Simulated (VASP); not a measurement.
A convergence study with VASP on ZnSe (space group no. 216 when undisturbed): a few settings are varied, all else stays as given below, so the limit is that of these other settings. One atom is moved off its site, so that forces are finite.

```
CELL_PARAMETERS angstrom
      0.00000     2.82083     2.82083
      2.82083     0.00000     2.82083
      2.82083     2.82083     0.00000
ATOMIC_POSITIONS crystal
  Zn 0.00512 0.00512 0.00512
  Se 0.25000 0.25000 0.25000
```

Method: LDA (Ceperley-Alder, Perdew-Zunger), VASP's LDA PAW potentials (set 64) (plane waves; VASP). The last row used: 300 eV cut-off, 18×18×18 Γ-centred mesh shifted by (0.5, 0.5, 0.5), Fermi-Dirac smearing of 0.010 eV, potentials Zn Se.

Gaps are read on the run's mesh, which can miss a band edge.

| setting | E (eV/atom) | pressure (GPa) | gap on the mesh (eV) | irreducible k-points |
|---|---|---|---|---|
| 2×2×2 mesh | -3.6425 | -1.91 | 3.004 | 5 |
| 3×3×3 mesh | -3.6741 | -2.21 | 2.574 | 16 |
| 4×4×4 mesh | -3.6765 | -2.30 | 2.264 | 30 |
| 5×5×5 mesh | -3.6767 | -2.30 | 1.998 | 58 |
| 6×6×6 mesh | -3.6768 | -2.31 | 1.808 | 91 |
| 7×7×7 mesh | -3.6768 | -2.31 | 1.667 | 144 |
| 8×8×8 mesh | -3.6768 | -2.31 | 1.564 | 204 |
| 9×9×9 mesh | -3.6768 | -2.31 | 1.484 | 290 |
| 10×10×10 mesh | -3.6768 | -2.31 | 1.423 | 385 |
| 11×11×11 mesh | -3.6767 | -2.31 | 1.375 | 512 |
| 12×12×12 mesh | -3.6768 | -2.31 | 1.336 | 650 |
| 13×13×13 mesh | -3.6768 | -2.31 | 1.304 | 826 |
| 14×14×14 mesh | -3.6768 | -2.31 | 1.278 | 1015 |
| 16×16×16 mesh | -3.6768 | -2.31 | 1.238 | 1496 |
| 18×18×18 mesh | -3.6768 | -2.31 | 1.209 | 2109 |

Left out are rungs that failed or repeat a setting and relaxations that didn't move; long series are thinned to 24 rows.

The structure is a typed ZnSe crystal (space group no. 216). The cell was not relaxed at this level, it is distorted from the ideal structure.
